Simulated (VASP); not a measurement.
All values below come from PBEsol GGA, VASP's PBE PAW potentials (set 64) (plane waves; VASP).

VASP ran on this input.

### KPOINTS
```
Regular mesh
0
Gamma
 6 6 6
0 0 0
```

INCAR:
```
! general
SYSTEM  = Li2Se
PREC    = Accurate
ENCUT   = 600
LREAL   = .FALSE.   ! projection in real space or not
LASPH   = .TRUE.   ! aspherical one-centre terms

! electronic loop
EDIFF   = 1E-7
NELM    = 100   ! most electronic steps
ALGO    = Normal
LMAXMIX = 4   ! l cut-off of mixed one-centre charges

! smearing
ISMEAR  = 0
SIGMA   = 0.05   ! width (eV)

! functional
GGA     = PS   ! PBEsol

! ions
IBRION  = 2   ! conjugate gradients
NSW     = 40   ! most ionic steps
ISIF    = 3
EDIFFG  = -0.01   ! ionic stop
PSTRESS = 100

! output
LWAVE   = .FALSE.
LCHARG  = .FALSE.
```

POSCAR:
```
Li2Se
1
    0.0000000000     2.7864691915     2.7864691915
    2.7864691915     0.0000000000     2.7864691915
    2.7864691915     2.7864691915     0.0000000000
Li Se
2 1
Direct
  0.2500000000   0.2500000000   0.2500000000
  0.7500000000   0.7500000000   0.7500000000
  0.0000000000   0.0000000000   1.0000000000
```

POTCAR, in this order: Li_sv Se (PBE.64 set). Program: vasp_std.

The run wrote:

OSZICAR:
```
       N       E                     dE             d eps       ncg     rms          rms(c)
DAV:   1     0.442670514084E+02    0.44267E+02   -0.65861E+03   320   0.132E+03
DAV:   2    -0.546591969692E+01   -0.49733E+02   -0.46278E+02   402   0.212E+02
DAV:   3    -0.113354130061E+02   -0.58695E+01   -0.58461E+01   546   0.575E+01
DAV:   4    -0.114992423816E+02   -0.16383E+00   -0.16353E+00   448   0.110E+01
DAV:   5    -0.115013403776E+02   -0.20980E-02   -0.20978E-02   462   0.123E+00    0.298E+00
DAV:   6    -0.113282638928E+02    0.17308E+00   -0.25400E-01   342   0.234E+00    0.188E+00
DAV:   7    -0.113012661772E+02    0.26998E-01   -0.15298E-01   452   0.199E+00    0.721E-01
DAV:   8    -0.113035977973E+02   -0.23316E-02   -0.17472E-02   422   0.103E+00    0.195E-01
DAV:   9    -0.113035218692E+02    0.75928E-04   -0.84671E-04   450   0.167E-01    0.845E-02
DAV:  10    -0.113036030015E+02   -0.81132E-04   -0.14154E-04   352   0.109E-01    0.295E-02
DAV:  11    -0.113036036285E+02   -0.62694E-06   -0.13854E-05   458   0.365E-02    0.929E-03
DAV:  12    -0.113036044295E+02   -0.80098E-06   -0.13314E-06   370   0.114E-02    0.209E-03
DAV:  13    -0.113036043803E+02    0.49132E-07   -0.78848E-08   374   0.335E-03
   1 F= -.86028683E+01 E0= -.86028683E+01  d E =-.860287E+01
```

### OUTCAR
```
------------------------ aborting loop because EDIFF is reached ----------------------------------------
  FORCE on cell =-STRESS in cart. coord.  units (eV):
  Direction    XX          YY          ZZ          XY          YZ          ZX
  --------------------------------------------------------------------------------------
  Total        2.7154389      2.7154389      2.7154389      0.0000000      0.0000000      0.0000000
  in kB      100.5443980    100.5443980    100.5443980      0.0000000      0.0000000      0.0000000
  external PRESSURE =       0.5443980 kB  Pullay stress =     100.0000000 kB
  volume of cell :       43.27
      direct lattice vectors                 reciprocal lattice vectors
     0.000000000  2.786469192  2.786469192    -0.179438553  0.179438553  0.179438553
     2.786469192  0.000000000  2.786469192     0.179438553 -0.179438553  0.179438553
     2.786469192  2.786469192  0.000000000     0.179438553  0.179438553 -0.179438553
 POSITION                                       TOTAL-FORCE (eV/Angst)
 -----------------------------------------------------------------------------------
      1.39323      1.39323      1.39323        -0.000000     -0.000000     -0.000000
      4.17970      4.17970      4.17970         0.000000      0.000000      0.000000
      0.00000      0.00000      0.00000        -0.000000     -0.000000      0.000000
 -----------------------------------------------------------------------------------
    total drift:                               -0.000000     -0.000000      0.000000
  FREE ENERGIE OF THE ION-ELECTRON SYSTEM (eV)
  ---------------------------------------------------
  free  energy   TOTEN  =       -11.3036043803 eV

  energy  without entropy=      -11.3036043803  energy(sigma->0) =      -11.30360438
  enthalpy is  TOTEN    =        -8.6028682761 eV   P V=        2.7007361042

 reached required accuracy - stopping structural energy minimisation
```
(Selected blocks of OUTCAR.)

The compound is Li2Se in the antifluorite structure. It was relaxed first under an external pressure of 10 GPa.
